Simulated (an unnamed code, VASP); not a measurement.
**Two plane-wave programs on LaSeI**

```xyz
3
Lattice="4.3053 0.0000 0.0000 -2.1527 3.7285 0.0000 0.0000 0.0000 32.0000" Properties=species:S:1:pos:R:3 pbc="T T T"
La    0.0000    0.0000   16.2575
Se    0.0000    2.4857   17.7491
I     0.0000    2.4857   13.9934
```

The cell was built by a generator and needn't be a form met in nature.

Alike in both runs: functional PBE; dispersion D3(BJ); k mesh 9 × 9 × 1; occupations gaussian, width 0.02 eV; no spin polarisation.

The unnamed code relaxed the structure, and its values are those at the end. VASP's run is a single point on that final structure, the one shown.

```csv
,VASP,unnamed code
version,VASP 6.6.1,unnamed code
potentials or method,"VASP PAW PBE potentials, release 64 (La, Se, I)","scalar-relativistic, plane waves, PAW"
plane-wave cutoff (eV),520,420
valence electrons in the cell,24,44
```

|  | VASP | unnamed code | unnamed code less VASP |
| --- | --- | --- | --- |
| gap on the k mesh at the Fermi level (eV) | 2.40 | 2.40 | -0.001 |
| least direct gap on the mesh (eV) | 2.40 | 2.40 | -0.001 |

The two sets of potentials don't hold the same shells in valence.

Caveats: spin-orbit coupling is left out, which moves the levels of the heavy elements. PBE gaps usually lie below the measured ones, often by a third to a half.

How long it took:

|  | unnamed code | VASP |
| --- | --- | --- |
| wall time | 50 s | not given |
| run on | 2 threads | 1 core |
| processor | AMD EPYC 7R43 (Zen 3) | Intel Xeon 6975P-C (Granite Rapids) |
| launch command | `dft run input.yaml --threads 2 --pin off --max-ram 4096MiB --backend cpu --events-out ev --progress --plain --runs-dir out` | `mpirun -np 1 vasp_std > vasp.out` |

Each time is that of a single run on a shared host, so it is rough. The unnamed code's time covers its whole relaxation, of 3 steps. The unnamed code was a development build. These times show the scale of the cost.
